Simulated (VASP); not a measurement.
Method: LDA (Ceperley-Alder, Perdew-Zunger), VASP's LDA PAW potentials (set 64) (plane waves; VASP 6.6.1).

VASP input:

INCAR:
```
SYSTEM = V3Si
PREC = Accurate
ENCUT = 400
EDIFF = 1E-6
NELM = 100
ALGO = Normal
LREAL = .FALSE.
LASPH = .TRUE.
ISMEAR = 1
SIGMA = 0.1
LMAXMIX = 4
LWAVE = .FALSE.
LCHARG = .FALSE.
IBRION = 2
ISIF = 3
NSW = 60
EDIFFG = -0.02
```

POSCAR:
```
V3Si
1
    4.6083728464     0.0000000000     0.0000000000
    0.0000000000     4.6083728464    -0.0000000000
   -0.0000000000    -0.0000000000     4.6083728464
V Si
6 2
Direct
  0.2500000000   0.0000000000   0.5000000000
  0.5000000000   0.2500000000   0.0000000000
  0.5000000000   0.7500000000   0.0000000000
  0.7500000000   0.0000000000   0.5000000000
  0.0000000000   0.5000000000   0.7500000000
  0.0000000000   0.5000000000   0.2500000000
  0.5000000000   0.5000000000   0.5000000000
  0.0000000000   0.0000000000   0.0000000000
```

File KPOINTS:
```
Automatic mesh
0
Gamma
6 6 6
0 0 0
```

POTCAR, in this order: V_sv Si (LDA.64 set). Program: vasp_std.

Predict the energy per atom (σ→0), volume per atom, band gap (on the k-mesh).

```
Quantity                                                    Result
------------------------  ----------------------------------------
energy per atom (σ→0)                               -9464 meV/atom
band gap (on the k-mesh)  none (metal, semimetal or under 0.01 eV)
volume per atom                                      12.18 Å³/atom
```

File OSZICAR:
```
...
DAV:   2    -0.757152633745E+02    0.66696E-01   -0.54327E-01  2141   0.476E+00    0.696E-01
DAV:   3    -0.757121722427E+02    0.30911E-02   -0.14995E-02  2167   0.706E-01    0.297E-01
DAV:   4    -0.757113583501E+02    0.81389E-03   -0.66738E-03  2252   0.250E-01    0.775E-02
DAV:   5    -0.757112223333E+02    0.13602E-03   -0.67988E-04  2461   0.121E-01    0.629E-02
DAV:   6    -0.757112143950E+02    0.79383E-05   -0.47634E-05  2386   0.413E-02    0.148E-02
DAV:   7    -0.757112090479E+02    0.53471E-05   -0.40500E-05  1882   0.190E-02    0.377E-03
DAV:   8    -0.757112090714E+02   -0.23449E-07   -0.12476E-06  1501   0.582E-03
   3 F= -.75711209E+02 E0= -.75708387E+02  d E =-.151520E-02
```

The compound is V3Si in the A15 structure. This run relaxes it. Symmetry was kept, so distortions that lower it aren't found. The start is the result of an earlier pass. The run is not spin-polarised, so no magnetic state was tried.
